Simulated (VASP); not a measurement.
The input files of a VASP run:

### POSCAR
```
TiB2
1
    1.5453000000    -2.6765380000     0.0000000000
    1.5453000000     2.6765380000     0.0000000000
    0.0000000000     0.0000000000     3.2946000000
Ti B
1 2
Direct
  0.0000000000   0.0000000000   0.0000000000
  0.3333330000   0.6666670000   0.5000000000
  0.6666670000   0.3333330000   0.5000000000
```

### KPOINTS
```
Automatic mesh
0
Gamma
9 9 7
0 0 0
```

**INCAR**
```
SYSTEM = TiB2
PREC = Accurate
ENCUT = 520
EDIFF = 1E-6
NELM = 60
ALGO = Normal
LREAL = .FALSE.
LASPH = .TRUE.
ISMEAR = 1
SIGMA = 0.1
GGA = PE
LMAXMIX = 4
LWAVE = .FALSE.
LCHARG = .FALSE.
ISIF = 2
```

POTCAR, in this order: B Ti_sv (PBE.64 set). Program: vasp_std.

Output of the run:

### standard output
```
 POSCAR found type information on POSCAR TiB
 POSCAR found :  2 types and       3 ions
 Reading from existing POTCAR
 Reading from existing POTCAR
 WARNING: type information on POSCAR and POTCAR are incompatible
 POTCAR overwrites the type information in POSCAR
 typ   1 type information:  Ti B
 WARNING: type information on POSCAR and POTCAR are incompatible
 POTCAR overwrites the type information in POSCAR
 typ   2 type information:  B  Ti
 LDA part: xc-table for (Slater+PW92), standard interpolation
 POSCAR, INCAR and KPOINTS ok, starting setup
 WAVECAR not read
 entering main loop
       N       E                     dE             d eps       ncg     rms          rms(c)
DAV:   1     0.296460429204E+03    0.29646E+03   -0.15209E+04  1632   0.212E+03
DAV:   2     0.175627812630E+02   -0.27890E+03   -0.27580E+03  1642   0.531E+02
DAV:   3    -0.110007593393E+02   -0.28564E+02   -0.28310E+02  3148   0.152E+02
DAV:   4    -0.120301807330E+02   -0.10294E+01   -0.10251E+01  1760   0.318E+01
DAV:   5    -0.120816466977E+02   -0.51466E-01   -0.51435E-01  2688   0.535E+00    0.414E+01
DAV:   6    -0.117479350985E+02    0.33371E+00   -0.93190E-01  2531   0.688E+00    0.240E+01
DAV:   7    -0.117960260188E+02   -0.48091E-01   -0.13717E+00  2680   0.994E+00    0.443E+00
DAV:   8    -0.117427530079E+02    0.53273E-01   -0.51408E-01  2377   0.576E+00    0.920E-01
DAV:   9    -0.117412247005E+02    0.15283E-02   -0.23869E-02  2198   0.163E+00    0.290E-01
DAV:  10    -0.117413387139E+02   -0.11401E-03   -0.22626E-03  2131   0.431E-01    0.643E-02
DAV:  11    -0.117413386984E+02    0.15477E-07   -0.14091E-04  2207   0.132E-01    0.181E-02
DAV:  12    -0.117413407516E+02   -0.20532E-05   -0.29441E-05  2135   0.537E-02    0.683E-03
DAV:  13    -0.117413406564E+02    0.95269E-07   -0.21254E-06  1407   0.134E-02
   1 F= -.11741341E+02 E0= -.11741168E+02  d E =-.517468E-03
```

### OUTCAR
```
------------------------ aborting loop because EDIFF is reached ----------------------------------------
  FORCE on cell =-STRESS in cart. coord.  units (eV):
  Direction    XX          YY          ZZ          XY          YZ          ZX
  --------------------------------------------------------------------------------------
  Total       40.5523807     40.5523773     -2.1776050      0.0000000      0.0000000     -0.0000000
  in kB     2384.0097648   2384.0095636   -128.0179216      0.0000000      0.0000000     -0.0000000
  external PRESSURE =    1546.6671356 kB  Pullay stress =       0.0000000 kB
  volume of cell :       27.25
      direct lattice vectors                 reciprocal lattice vectors
     1.545300000 -2.676538000  0.000000000     0.323561768 -0.186808482  0.000000000
     1.545300000  2.676538000  0.000000000     0.323561768  0.186808482  0.000000000
     0.000000000  0.000000000  3.294600000     0.000000000  0.000000000  0.303526984
 POSITION                                       TOTAL-FORCE (eV/Angst)
 -----------------------------------------------------------------------------------
      0.00000      0.00000      0.00000        -0.000000     -0.000000      0.000000
      1.54530      0.89218      1.64730        -0.000000     -0.000000      0.000000
      1.54530     -0.89218      1.64730         0.000000      0.000000      0.000000
 -----------------------------------------------------------------------------------
    total drift:                                0.000000     -0.000000      0.000000
  FREE ENERGIE OF THE ION-ELECTRON SYSTEM (eV)
  ---------------------------------------------------
  free  energy   TOTEN  =       -11.7413406564 eV

  energy  without entropy=      -11.7408231887  energy(sigma->0) =      -11.74116817
```
(Selected blocks of OUTCAR.)

From input and log, find the fault in this run and mend it.

The cause: POTCAR lists the elements in another order than POSCAR. The run ends without an error. Against the sound run, the pressure rises by 168.04 GPa. To mend it, use POTCAR Ti_sv B of the PBE.64 set.

The mended run (PBE GGA, plane waves, VASP's PBE PAW potentials (set 64)) converges, and its OSZICAR ends with
```
   1 F= -.24361789E+02 E0= -.24362037E+02  d E =0.744626E-03
```

The compound is TiB2 in the AlB2 type structure. The cell was not relaxed at this level. With the swapped POTCAR the run in effect treats BTi2, with 27 valence electrons in place of the 18 of TiB2.
